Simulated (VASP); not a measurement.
Wanted: the native input for a VASP 6.6.1 run.

* Task: single point
* Functional: PBE
* Potentials or basis: VASP PAW PBE potentials, release 64 (Ta_pv, Pb_d, O)
* Cutoff: 520 eV
* k mesh: 6 × 6 × 6
* Occupations: gaussian, width 0.15 eV
* Spin: no spin polarisation
* Further INCAR settings: PREC = Normal; LREAL = Auto; ALGO = Fast; EDIFF = 1e-05

The structure of TaPbO4 lies in POSCAR:

```
TaPbO4
1.0
   -2.6812500000      2.6812500000      5.7085600000
    2.6812500000     -2.6812500000      5.7085600000
    2.6812500000      2.6812500000     -5.7085600000
Ta Pb O
2 2 8
Direct
    0.0000000000      0.0000000000      0.0000000000
    0.7500000000      0.2500000000      0.5000000000
    0.2500000000      0.7500000000      0.5000000000
    0.5000000000      0.5000000000      0.0000000000
    0.1497020000      0.7331560000      0.0621000000
    0.6710560000      0.0876030000      0.9379000000
    0.9123970000      0.8502980000      0.5834540000
    0.2668440000      0.3289440000      0.4165460000
    0.6002980000      0.5168440000      0.4379000000
    0.0789440000      0.1623970000      0.5621000000
    0.8376030000      0.3997020000      0.9165460000
    0.4831560000      0.9210560000      0.0834540000
```

The cell was built by a generator and needn't be a form met in nature.

The input as run:

INCAR

```
SYSTEM = TaPbO4
ALGO = Fast ; EDIFF = 1E-5
ENCUT = 520 ; GGA = PE
ISIF = 2 ; ISMEAR = 0
LASPH = .True. ; LCHARG = .False.
LREAL = Auto ; LWAVE = .False.
NELM = 80 ; PREC = Normal
SIGMA = 0.15
```

KPOINTS

```
k-points
0
Gamma
  6 6 6
  0 0 0
```

Potentials or basis: VASP PAW PBE potentials, release 64 (Ta_pv, Pb_d, O).

The run is started by

```console
$ cat potpaw_PBE.64/Ta_pv/POTCAR potpaw_PBE.64/Pb_d/POTCAR potpaw_PBE.64/O/POTCAR > POTCAR
$ mpirun -np 1 vasp_std > vasp.out
```

It gave:

```json
{
 "Pressure": "0.0 GPa",
 "Largest force": "0.007 eV/Å",
 "Band gap on the k mesh": "none (metal or under the smearing width)"
}
```

Wall time 3.8 min on 1 thread of AMD EPYC 9R45 96-Core Processor (Zen 5) (shared host), peak memory 0.34 GiB.
